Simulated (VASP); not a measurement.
```xyz
3
Lattice="-1.6154 1.6342 3.9651 1.6154 -1.6342 3.9651 1.6154 1.6342 -3.9651" Properties=species:S:1:pos:R:3 pbc="T T T"
Si     0.0000     0.0000     5.2735
Si     0.0000     0.0000     2.6566
W      0.0536     0.0000     0.0000
```

The base run (VASP): PBE GGA, plane waves, VASP's PBE PAW potentials (set 64). Numerical set-up: 400 eV cut-off, 12×12×12 Γ-centred mesh, first-order Methfessel-Paxton smearing of 0.10 eV, potentials Si W_sv.

One setting is varied; ΔE counts from the base run. The base run took about 70 core-seconds. Costs are core time on shared hosts, one run each; read them as rough ratios.

Pressures at a finite cut-off, here 400 eV, hold a Pulay part, which wasn't tested here.

| setting | cost over the base run | electronic steps | ΔE (meV/atom) | pressure (GPa) |
|---|---|---|---|---|
| base run | reference | 12 | 0.0 | -4.07 |
| ISYM = 1 | within a factor of 2 | 12 | 0.0 | -4.07 |
| SYMPREC = 1E-3 | within a factor of 2 | 12 | 0.0 | -4.07 |
| ISYM = 0 | ? | 12 | 0.0 | -4.07 |

Complete the blanks.

- ISYM = 0, cost over the base run: about 3 times

Left out are runs that failed, have no time on record or changed the cell.

The compound is WSi2 in the MoSi2 type structure. The cell was not relaxed at this level, it is distorted from the ideal structure.
